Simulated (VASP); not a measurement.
Input:

```
TlI
1.0
    2.36827    -6.73322     0.00000
    2.36827     6.73322     0.00000
    0.00000     0.00000     5.28953
Tl I
2 2
Direct
  0.38355   0.61645   0.75000
  0.61645   0.38355   0.25000
  0.13368   0.86632   0.75000
  0.86632   0.13368   0.25000
```

All values below come from PBE GGA, VASP's PBE PAW potentials (set 64) (plane waves; VASP). Settings: 400 eV cut-off, Gaussian smearing of 0.050 eV, potentials Tl_d I.

Unless said otherwise, spin-orbit coupling is left out, though it shifts the bands of the heavy elements here.

Problem. Give the energies of bands 13 to 23 at the high-symmetry points, in eV from the valence-band maximum.

Solution. 
```csv
band,Γ,Y,C0,Z,A0,T,S,R
13,-4.24,-4.80,-5.19,-4.84,-4.38,-5.11,-5.16,-4.31
14,-4.00,-4.04,-4.35,-4.84,-4.38,-5.11,-4.39,-4.31
15,-2.49,-1.58,-1.53,-1.68,-2.43,-0.78,-1.41,-2.34
16,-1.96,-1.49,-1.09,-1.68,-2.43,-0.78,-1.13,-2.34
17,-1.11,-1.41,-0.93,-0.73,-1.59,-0.69,-1.01,-1.94
18,-1.04,-0.78,-0.82,-0.73,-1.59,-0.69,-0.84,-1.94
19,-1.01,-0.71,-0.49,-0.05,-0.83,-0.06,-0.62,-0.79
20,-0.58,-0.54,-0.24,-0.05,-0.83,-0.06,-0.20,-0.79
21,4.49,2.73,2.36,2.94,3.64,2.25,2.61,3.83
22,5.04,4.36,2.69,2.94,3.64,2.25,2.70,3.83
23,5.07,4.52,2.79,3.88,5.29,4.21,2.82,5.01
```

The gap is direct, 2.17 eV, from the valence maximum at T-Y at 0.14 to the conduction minimum at T-Y at 0.14.

The structure comes from a computed database's TlI entry (Cmcm); how it stands against other phases isn't given here. It was relaxed first, which changed the volume by +5 %.
